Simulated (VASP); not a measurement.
Consider the following.

```yaml
crystal:
  lattice:
    - [3.55149, 0.00000, 0.00000]
    - [0.00000, 3.51222, 0.00000]
    - [0.00000, 0.00000, 3.61517]
  atoms:
    - { symbol: Fe, position: [0.00000, 0.00000, 0.00000], spin: 3.0 }
    - { symbol: Ni, position: [0.00000, 0.50000, 0.50000], spin: 0.7 }
    - { symbol: Ni, position: [0.50000, 0.00000, 0.50000], spin: 0.7 }
    - { symbol: Ni, position: [0.51641, 0.50000, 0.00000], spin: 0.7 }
```

Computed with PBE GGA, VASP's PBE PAW potentials (set 64) (plane waves; VASP 6.6.1). Run with 400 eV cut-off, 8×8×8 Γ-centred mesh, first-order Methfessel-Paxton smearing of 0.10 eV, potentials Fe Ni.

Q: Which forces act on the atoms, in eV/Å?

A: 
| atom | Fx | Fy | Fz |
|---|---|---|---|
| Fe1 | 0.203 | 0.000 | 0.000 |
| Ni2 | 0.206 | 0.000 | 0.000 |
| Ni3 | 0.024 | 0.000 | 0.000 |
| Ni4 | -0.434 | 0.000 | 0.000 |

Q: Give the stress tensor in GPa (positive for a compressed cell).

A: 
```
-2.11   0.00   0.00
 0.00  -1.14   0.00
 0.00   0.00  -4.34
```
The pressure is its mean diagonal, -2.53 GPa.

The compound is Ni3Fe in the L1_2 structure. The cell was not relaxed at this level, atoms are displaced from their ideal sites.
